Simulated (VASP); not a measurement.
These are PBE GGA, VASP's PBE PAW potentials (set 64) (plane waves; VASP) values and carry that method's errors.

VASP input:

### INCAR
```
# general
SYSTEM   =  Li2S
PREC     =  Accurate
ENCUT    =  620
LREAL    =  .False.
LASPH    =  .True.

# electronic loop
EDIFF    =  1E-6
NELM     =  100
ALGO     =  Normal

# smearing
ISMEAR   =  0
SIGMA    =  0.05

# functional
GGA      =  PE

# ions
IBRION   =  2
NSW      =  40
ISIF     =  3
EDIFFG   =  -0.02
PSTRESS  =  200

# output
LWAVE    =  .False.
LCHARG   =  .False.
```

KPOINTS:
```
kpoints
0
G
  7 7 7
0 0 0
```

File POSCAR:
```
Li2S
1
    0.0000000000     2.5938741490     2.5938741490
    2.5938741490     0.0000000000     2.5938741490
    2.5938741490     2.5938741490     0.0000000000
Li S
2 1
Direct
  0.2500000000   0.2500000000   0.2500000000
  0.7500000000   0.7500000000   0.7500000000
  0.0000000000   0.0000000000   0.0000000000
```

POTCAR, in this order: Li_sv S (PBE.64 set). Program: vasp_std.

Question: Predict the energy per atom (σ→0), without the PV term.

Answer: 
```json
{
  "energy per atom (σ→0)": "-3.805 eV/atom"
}
```

File OSZICAR:
```
...
DAV:   7    -0.114084585983E+02    0.21328E-01   -0.21385E-01   558   0.245E+00    0.222E+00
DAV:   8    -0.114166765780E+02   -0.82180E-02   -0.29453E-02   498   0.130E+00    0.690E-01
DAV:   9    -0.114161107223E+02    0.56586E-03   -0.18348E-03   556   0.268E-01    0.156E-01
DAV:  10    -0.114163776487E+02   -0.26693E-03   -0.47573E-04   448   0.170E-01    0.742E-02
DAV:  11    -0.114163781567E+02   -0.50800E-06   -0.18476E-05   614   0.399E-02    0.206E-02
DAV:  12    -0.114163811260E+02   -0.29693E-05   -0.34408E-06   446   0.149E-02    0.655E-03
DAV:  13    -0.114163808856E+02    0.24046E-06   -0.17445E-07   260   0.478E-03
   1 F= -.70592951E+01 E0= -.70592951E+01  d E =-.705930E+01
```

The compound is Li2S in the antifluorite structure. It was relaxed first under an external pressure of 20 GPa. With PSTRESS set, F and E0 in the last line of OSZICAR include the PV term, so they are enthalpies; the DAV lines give the energy without it.
